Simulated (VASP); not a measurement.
These are PBE GGA with D3 dispersion (zero damping), VASP's PBE PAW potentials (set 64) (plane waves; VASP) values and carry that method's errors.

A VASP calculation is set up with these files.

**INCAR**
```
! general
SYSTEM  = As
PREC    = Accurate
ENCUT   = 520
LREAL   = .FALSE.
LASPH   = .TRUE.

! electronic loop
EDIFF   = 1E-7
NELM    = 100
ALGO    = Normal
LMAXMIX = 4

! smearing
ISMEAR  = 1
SIGMA   = 0.1

! functional
GGA     = PE
IVDW    = 11

! ions
IBRION  = 2
NSW     = 30
ISIF    = 4
EDIFFG  = -0.01

! output
LWAVE   = .FALSE.
LCHARG  = .FALSE.
```

### POSCAR
```
As
1
    3.6552409469    -1.9259040307    -0.0354906057
    3.6552409469     1.9259040307    -0.0354906057
    2.6714522939     0.0000000000     3.1519031027
As
2
Direct
  0.2287238311   0.2287238311   0.2287238311
  0.7712761689   0.7712761689   0.7712761689
```

KPOINTS:
```
Automatic
0
gamma
 12 12 12
```

POTCAR, in this order: As (PBE.64 set). Program: vasp_std.

Output

**OSZICAR**
```
       N       E                     dE             d eps       ncg     rms          rms(c)
DAV:   1     0.302972402433E+02    0.30297E+02   -0.42896E+03  3410   0.918E+02
DAV:   2    -0.812684543231E+01   -0.38424E+02   -0.37503E+02  5315   0.121E+02
DAV:   3    -0.933983930051E+01   -0.12130E+01   -0.12031E+01  3898   0.262E+01
DAV:   4    -0.934617655073E+01   -0.63373E-02   -0.63349E-02  4223   0.203E+00
DAV:   5    -0.934619121882E+01   -0.14668E-04   -0.14668E-04  3813   0.924E-02    0.302E+00
DAV:   6    -0.934065940908E+01    0.55318E-02   -0.41106E-03  3801   0.541E-01    0.182E+00
DAV:   7    -0.933792637268E+01    0.27330E-02   -0.92356E-03  3613   0.832E-01    0.921E-02
DAV:   8    -0.933804407072E+01   -0.11770E-03   -0.38767E-04  3553   0.144E-01    0.330E-02
DAV:   9    -0.933808964833E+01   -0.45578E-04   -0.67346E-05  3715   0.666E-02    0.986E-03
DAV:  10    -0.933808915611E+01    0.49221E-06   -0.66902E-06  4036   0.169E-02    0.301E-03
DAV:  11    -0.933808905251E+01    0.10361E-06   -0.79964E-07  3534   0.708E-03    0.135E-03
DAV:  12    -0.933808921011E+01   -0.15760E-06   -0.56327E-08  2003   0.181E-03    0.265E-04
DAV:  13    -0.933808924786E+01   -0.37746E-07   -0.12967E-08  1750   0.906E-04
   1 F= -.97993391E+01 E0= -.97992773E+01  d E =-.979934E+01
       N       E                     dE             d eps       ncg     rms          rms(c)
DAV:   1    -0.934010181346E+01   -0.20126E-02   -0.97200E-02  3431   0.190E+00    0.752E-02
DAV:   2    -0.934035444051E+01   -0.25263E-03   -0.31038E-03  3864   0.418E-01    0.439E-02
DAV:   3    -0.934033556649E+01    0.18874E-04   -0.52856E-05  3849   0.494E-02    0.187E-02
DAV:   4    -0.934033681360E+01   -0.12471E-05   -0.15152E-05  3771   0.267E-02    0.494E-03
DAV:   5    -0.934033735261E+01   -0.53901E-06   -0.14688E-06  3543   0.835E-03    0.763E-04
DAV:   6    -0.934033739399E+01   -0.41383E-07   -0.61243E-08  1808   0.211E-03
   2 F= -.98016550E+01 E0= -.98016059E+01  d E =-.231597E-02
       N       E                     dE             d eps       ncg     rms          rms(c)
DAV:   1    -0.934076482520E+01   -0.42747E-03   -0.61283E-02  3429   0.151E+00    0.597E-02
DAV:   2    -0.934092264702E+01   -0.15782E-03   -0.19537E-03  3870   0.331E-01    0.351E-02
DAV:   3    -0.934091067514E+01    0.11972E-04   -0.35179E-05  3839   0.399E-02    0.148E-02
DAV:   4    -0.934091184596E+01   -0.11708E-05   -0.97228E-06  3783   0.213E-02    0.406E-03
DAV:   5    -0.934091227905E+01   -0.43310E-06   -0.94577E-07  3534   0.670E-03    0.620E-04
DAV:   6    -0.934091231318E+01   -0.34131E-07   -0.40611E-08  1739   0.172E-03
   3 F= -.98022873E+01 E0= -.98022497E+01  d E =-.294829E-02
       N       E                     dE             d eps       ncg     rms          rms(c)
DAV:   1    -0.934207854956E+01   -0.11663E-02   -0.26925E-02  3461   0.980E-01    0.791E-02
DAV:   2    -0.934194883055E+01    0.12972E-03   -0.88329E-04  3566   0.207E-01    0.419E-02
DAV:   3    -0.934189115395E+01    0.57677E-04   -0.25431E-04  4359   0.956E-02    0.109E-02
DAV:   4    -0.934189239002E+01   -0.12361E-05   -0.16672E-05  3530   0.323E-02    0.510E-03
DAV:   5    -0.934189258697E+01   -0.19695E-06   -0.17529E-06  3863   0.928E-03    0.815E-04
DAV:   6    -0.934189260191E+01   -0.14940E-07   -0.13082E-07  2357   0.285E-03
   4 F= -.98028592E+01 E0= -.98028288E+01  d E =-.571812E-03
       N       E                     dE             d eps       ncg     rms          rms(c)
DAV:   1    -0.934272735977E+01   -0.83477E-03   -0.27219E-02  3463   0.984E-01    0.796E-02
DAV:   2    -0.934259317683E+01    0.13418E-03   -0.89491E-04  3585   0.209E-01    0.422E-02
DAV:   3    -0.934253348028E+01    0.59697E-04   -0.26028E-04  4356   0.970E-02    0.110E-02
DAV:   4    -0.934253473878E+01   -0.12585E-05   -0.17146E-05  3515   0.327E-02    0.512E-03
DAV:   5    -0.934253492834E+01   -0.18957E-06   -0.17773E-06  3849   0.934E-03    0.823E-04
DAV:   6    -0.934253494399E+01   -0.15649E-07   -0.13234E-07  2365   0.286E-03
   5 F= -.98030677E+01 E0= -.98030486E+01  d E =-.780371E-03
```

OUTCAR:
```
------------------------ aborting loop because EDIFF is reached ----------------------------------------
 Edisp (eV)   -0.46053
  FORCE on cell =-STRESS in cart. coord.  units (eV):
  Direction    XX          YY          ZZ          XY          YZ          ZX
  --------------------------------------------------------------------------------------
  Total      -0.32733    -0.33322    -0.33266     0.00000     0.00000     0.00182
  in kB     -11.72167   -11.93235   -11.91228     0.00000     0.00000     0.06503
  external pressure =      -11.86 kB  Pullay stress =        0.00 kB
  volume of cell :       44.74
      direct lattice vectors                 reciprocal lattice vectors
     3.698115470 -1.912990471 -0.014454680     0.134749279 -0.261370879 -0.116336559
     3.698115470  1.912990471 -0.014454680     0.134749279  0.261370879 -0.116336559
     2.720923318  0.000000000  3.151566943     0.001236057  0.000000000  0.316235321
 POSITION                                       TOTAL-FORCE (eV/Angst)
 -----------------------------------------------------------------------------------
      2.30049      0.00000      0.71005        -0.006163     -0.000000     -0.001902
      7.81666      0.00000      2.41261         0.006163      0.000000      0.001902
 -----------------------------------------------------------------------------------
    total drift:                                0.000000     -0.000000      0.000000
  FREE ENERGIE OF THE ION-ELECTRON SYSTEM (eV)
  ---------------------------------------------------
  free  energy   TOTEN  =        -9.8030677194 eV

  energy  without entropy=       -9.8030103477  energy(sigma->0) =       -9.80304860

 reached required accuracy - stopping structural energy minimisation
```
(Selected blocks of OUTCAR.)

**CONTCAR**
```
As
   1.00000000000000
     3.6981154696710048   -1.9129904711230217   -0.0144546798030175
     3.6981154696710048    1.9129904711230217   -0.0144546798030175
     2.7209233177002727    0.0000000000000000    3.1515669430201676
  As
     2
Direct
     0.2273851044155361    0.2273851044155361    0.2273851044215106
     0.7726148955844639    0.7726148955844639    0.7726148955784893
```

### OUTCAR
```
 val. band max:        4.9631734801   @ k =   0.3333   0.1667   0.1667

 cond. band min:       5.0133697442   @ k =   0.4167   0.2500   0.2500


 Fermi energy:         4.9782865704

 k-point     1 :       0.0000    0.0000    0.0000
  band No.  band energies     occupation
      1      -9.6297      2.00000
      2      -0.9456      2.00000
      3       2.7014      2.00000
      4       3.0919      2.00000
      5       3.0919      2.00000
      6       6.7671     -0.00000
      7       7.9106      0.00000
      8       7.9106      0.00000
      9      11.8255      0.00000

 k-point     2 :       0.0833   -0.0000   -0.0000
  band No.  band energies     occupation
      1      -9.5408      2.00000
      2      -1.2462      2.00000
      3       2.7334      2.00000
      4       3.0311      2.00000
      5       3.0613      2.00000
      6       6.9120     -0.00000
      7       7.7082      0.00000
      8       7.8258      0.00000
      9      11.2518      0.00000

 k-point     3 :       0.1667   -0.0000   -0.0000
  band No.  band energies     occupation
      1      -9.2754      2.00000
      2      -2.0281      2.00000
      3       2.6077      2.00000
      4       2.8781      2.00000
      5       3.2537      2.00000
      6       6.8150     -0.00000
      7       7.3907      0.00000
      8       7.5405      0.00000
      9      10.7704      0.00000

 k-point     4 :       0.2500    0.0000   -0.0000
  band No.  band energies     occupation
      1      -8.8390      2.00000
      2      -3.0705      2.00000
      3       2.4640      2.00000
      4       2.6946      2.00000
      5       3.5846      2.00000
      6       6.2388     -0.00000
      7       6.9076     -0.00000
      8       7.1160      0.00000
      9      11.1668      0.00000

 k-point     5 :       0.3333   -0.0000   -0.0000
  band No.  band energies     occupation
      1      -8.2446      2.00000
      2      -4.1929      2.00000
      3       2.4148      2.00000
...
```

The crystal is As in the a7 structure. It comes out metallic, without a gap: the lines "val. band max" and "cond. band min" only give the mesh levels next to the Fermi energy, and the sixth band is filled at some k-points not shown here. This cell is one point of a volume scan, at 1.03 of the reference volume. Symmetry was kept, so distortions that lower it aren't found.
